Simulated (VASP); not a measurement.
The input files of a VASP run:

### POSCAR
```
Mg
1
    1.6371000000    -2.8355410000     0.0000000000
    1.6371000000     2.8355410000     0.0000000000
    0.0000000000     0.0000000000     5.3142000000
Mg
2
Selective dynamics
Direct
  0.3611665144   0.7121338338   0.2500000000 F F F
  0.6666670000   0.3333330000   0.7500000000 F F F
```

**INCAR**
```
SYSTEM = Mg
PREC = Accurate
ENCUT = 400
EDIFF = 1E-6
NELM = 100
ALGO = Normal
LREAL = .FALSE.
LASPH = .TRUE.
ISMEAR = 1
SIGMA = 0.1
GGA = PE
LWAVE = .FALSE.
LCHARG = .FALSE.
ISIF = 2
IBRION = 2
NSW = 40
EDIFFG = -0.01
```

KPOINTS:
```
Automatic mesh
0
Gamma
10 10 5
0 0 0
```

POTCAR, in this order: Mg (PBE.64 set). Program: vasp_std.

What VASP printed:

### standard output
```
 POSCAR found type information on POSCAR Mg
 POSCAR found :  1 types and       2 ions
 Reading from existing POTCAR
 Reading from existing POTCAR
 LDA part: xc-table for (Slater+PW92), standard interpolation
 POSCAR, INCAR and KPOINTS ok, starting setup
 WAVECAR not read
 entering main loop
       N       E                     dE             d eps       ncg     rms          rms(c)
DAV:   1    -0.653141250070E+00   -0.65314E+00   -0.10799E+03  1872   0.375E+02
DAV:   2    -0.296193825118E+01   -0.23088E+01   -0.22062E+01  2436   0.244E+01
DAV:   3    -0.298184614177E+01   -0.19908E-01   -0.19495E-01  2556   0.291E+00
DAV:   4    -0.298191188742E+01   -0.65746E-04   -0.65732E-04  2706   0.135E-01
DAV:   5    -0.298191230894E+01   -0.42152E-06   -0.42148E-06  2556   0.735E-03    0.961E-01
DAV:   6    -0.297618822347E+01    0.57241E-02   -0.82253E-04  2304   0.308E-01    0.617E-01
DAV:   7    -0.296863080780E+01    0.75574E-02   -0.32925E-03  2034   0.541E-01    0.359E-02
DAV:   8    -0.296864544019E+01   -0.14632E-04   -0.16863E-05  2964   0.344E-02    0.818E-03
DAV:   9    -0.296864316348E+01    0.22767E-05   -0.14786E-06  2142   0.850E-03    0.636E-04
DAV:  10    -0.296864284622E+01    0.31726E-06   -0.58566E-09  1386   0.710E-04
   1 F= -.29686428E+01 E0= -.29677587E+01  d E =-.296864E+01
 curvature:   0.00 expect dE= 0.000E+00 dE for cont linesearch  0.000E+00
 trial: gam= 0.00000 g(F)=  0.000E+00 g(S)=  0.000E+00 ort = 0.000E+00 (trialstep = 0.100E+01)
 search vector abs. value=  0.100E-09
 reached required accuracy - stopping structural energy minimisation
```

File OUTCAR:
```
------------------------ aborting loop because EDIFF is reached ----------------------------------------
  FORCE on cell =-STRESS in cart. coord.  units (eV):
  Direction    XX          YY          ZZ          XY          YZ          ZX
  --------------------------------------------------------------------------------------
  Total       -0.8033298     -0.8587637     -0.4075721      0.0711818      0.0000000      0.0000000
  in kB      -26.0870763    -27.8872218    -13.2353659      2.3115361      0.0000000      0.0000000
  external PRESSURE =     -22.4032213 kB  Pullay stress =       0.0000000 kB
  volume of cell :       49.34
      direct lattice vectors                 reciprocal lattice vectors
     1.637100000 -2.835541000  0.000000000     0.305418117 -0.176333194  0.000000000
     1.637100000  2.835541000  0.000000000     0.305418117  0.176333194  0.000000000
     0.000000000  0.000000000  5.314200000     0.000000000  0.000000000  0.188175078
 POSITION                                       TOTAL-FORCE (eV/Angst)
 -----------------------------------------------------------------------------------
      1.75710      0.99518      1.32855        -0.074547     -0.035116     -0.000000
      1.63710     -0.94518      3.98565         0.074547      0.035116      0.000000
 -----------------------------------------------------------------------------------
    total drift:                                0.000000      0.000000     -0.000000
  FREE ENERGIE OF THE ION-ELECTRON SYSTEM (eV)
  ---------------------------------------------------
  free  energy   TOTEN  =        -2.9686428462 eV

  energy  without entropy=       -2.9659903539  energy(sigma->0) =       -2.96775868

 reached required accuracy - stopping structural energy minimisation
```
(Selected blocks of OUTCAR.)

### Question
The run ends quietly. Is anything wrong with it?

### Answer
The cause: selective dynamics freezes every atom. The run ends without an error. Against the sound run, the energy per atom (σ→0) rises by 0.003 eV/atom; the pressure rises by 0.03 GPa; the largest force increases by 0.079 eV/Å. To mend it, correct POSCAR.
File POSCAR:
```
Mg
1
    1.6371000000    -2.8355410000     0.0000000000
    1.6371000000     2.8355410000     0.0000000000
    0.0000000000     0.0000000000     5.3142000000
Mg
2
Direct
  0.3611665144   0.7121338338   0.2500000000
  0.6666670000   0.3333330000   0.7500000000
```
The mended run (PBE GGA, plane waves, VASP's PBE PAW potentials (set 64)) converges, and its OSZICAR ends with
```
   6 F= -.29738004E+01 E0= -.29728891E+01  d E =-.515751E-02
```

The compound is Mg in the hcp structure. The cell was not relaxed at this level, atoms are displaced from their ideal sites.
